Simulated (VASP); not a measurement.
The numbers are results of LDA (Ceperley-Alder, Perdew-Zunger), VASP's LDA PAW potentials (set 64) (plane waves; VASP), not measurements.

A VASP calculation is set up with these files.

**POSCAR**
```
C
1
    3.6061994399     0.0000000000     0.0000000000
    0.0000000000     2.5004460483     0.0000000000
    0.0000000000     0.0000000000     2.4929306836
C
4
Direct
  0.9999600775   0.0000000000   0.0000000000
  0.2500399225   0.0000000000   0.5000000000
  0.4999600775   0.5000000000   0.5000000000
  0.7500399225   0.5000000000   0.0000000000
```

INCAR:
```
ALGO=Normal
EDIFF=1E-6
EDIFFG=-0.01
ENCUT=620
IBRION=2
ISIF=3
ISMEAR=0
LASPH=.TRUE.
LATTICE_CONSTRAINTS=.FALSE. .FALSE. .TRUE.
LCHARG=.FALSE.
LREAL=.FALSE.
LWAVE=.FALSE.
NELM=100
NSW=30
PREC=Accurate
SIGMA=0.05
SYSTEM=C
```

**KPOINTS**
```
Automatic mesh
0
Gamma
6 9 9
0 0 0
```

POTCAR, in this order: C (LDA.64 set). Program: vasp_std.

What VASP printed:

**OUTCAR**
```
 ion  position               nearest neighbor table
   1  1.000  0.000  0.000-   2 1.54   2 1.54   4 1.54   4 1.54
   2  0.250  0.000  0.500-   1 1.54   1 1.54   3 1.54   3 1.54
   3  0.500  0.500  0.500-   4 1.54   4 1.54   2 1.54   2 1.54
   4  0.750  0.500  0.000-   3 1.54   3 1.54   1 1.54   1 1.54
  LATTYP: Found a simple orthorhombic cell.
 ALAT       =     2.4929306836
 B/A-ratio  =     1.0030146705
 C/A-ratio  =     1.4465702812
 Subroutine PRICEL returns following result:
  LATTYP: Found a body centered orthorhombic cell.
 ALAT       =     2.4929306836
 B/A-ratio  =     1.0030146705
 C/A-ratio  =     1.4465702812
 Subroutine GETGRP returns: Found  8 space group operations
The static configuration has the point symmetry C_2v.
 The point group associated with its full space group is D_2h.
The dynamic configuration has the point symmetry C_2v.
 Subroutine INISYM returns: Found  8 space group operations
 Subroutine IBZKPT returns following result:
 Found    100 irreducible k-points:

 Following reciprocal coordinates:
            Coordinates               Weight
  0.000000  0.000000  0.000000      1.000000
...
```

File OSZICAR:
```
       N       E                     dE             d eps       ncg     rms          rms(c)
DAV:   1     0.360001858785E+02    0.36000E+02   -0.98933E+03  2400   0.152E+03
DAV:   2    -0.394795382474E+02   -0.75480E+02   -0.69844E+02  3520   0.232E+02
DAV:   3    -0.420944459764E+02   -0.26149E+01   -0.25998E+01  3112   0.411E+01
DAV:   4    -0.421179596360E+02   -0.23514E-01   -0.23476E-01  3016   0.445E+00
DAV:   5    -0.421183340018E+02   -0.37437E-03   -0.37425E-03  2992   0.514E-01    0.809E+00
DAV:   6    -0.409035385428E+02    0.12148E+01   -0.85114E-01  2632   0.724E+00    0.470E+00
DAV:   7    -0.404796063268E+02    0.42393E+00   -0.96295E-01  2720   0.781E+00    0.101E+00
DAV:   8    -0.404788353179E+02    0.77101E-03   -0.17200E-02  2996   0.116E+00    0.437E-02
DAV:   9    -0.404788222443E+02    0.13074E-04   -0.22087E-04  2828   0.133E-01    0.241E-02
DAV:  10    -0.404788268094E+02   -0.45651E-05   -0.74042E-06  2960   0.243E-02    0.405E-03
DAV:  11    -0.404788263778E+02    0.43161E-06   -0.98755E-07  2064   0.840E-03
   1 F= -.40478826E+02 E0= -.40478826E+02  d E =-.404788E+02
```

OUTCAR:
```
------------------------ aborting loop because EDIFF is reached ----------------------------------------
  FORCE on cell =-STRESS in cart. coord.  units (eV):
  Direction    XX          YY          ZZ          XY          YZ          ZX
  --------------------------------------------------------------------------------------
  Total       -3.0812307     -0.4942718     -0.0030680      0.0000000      0.0000000      0.0000000
  in kB     -219.6126585    -35.2288912     -0.2186695      0.0000000      0.0000000      0.0000000
  external PRESSURE =     -85.0200730 kB  Pullay stress =       0.0000000 kB
  volume of cell :       22.48
      direct lattice vectors                 reciprocal lattice vectors
     3.606199440  0.000000000  0.000000000     0.277300248  0.000000000  0.000000000
     0.000000000  2.500446048  0.000000000     0.000000000  0.399928645  0.000000000
     0.000000000  0.000000000  2.492930684     0.000000000  0.000000000  0.401134298
 POSITION                                       TOTAL-FORCE (eV/Angst)
 -----------------------------------------------------------------------------------
      3.60606      0.00000      0.00000         0.001565     -0.000000      0.000000
      0.90169      0.00000      1.24647        -0.001565     -0.000000     -0.000000
      1.80296      1.25022      1.24647         0.001565      0.000000      0.000000
      2.70479      1.25022      0.00000        -0.001565      0.000000     -0.000000
 -----------------------------------------------------------------------------------
    total drift:                               -0.000000      0.000000     -0.000000
  FREE ENERGIE OF THE ION-ELECTRON SYSTEM (eV)
  ---------------------------------------------------
  free  energy   TOTEN  =       -40.4788263778 eV

  energy  without entropy=      -40.4788263777  energy(sigma->0) =      -40.47882638

 reached required accuracy - stopping structural energy minimisation
```
(Selected blocks of OUTCAR.)

The compound is C in the diamond structure. This cell is a film held at an in-plane strain of +2 % and +0 %.
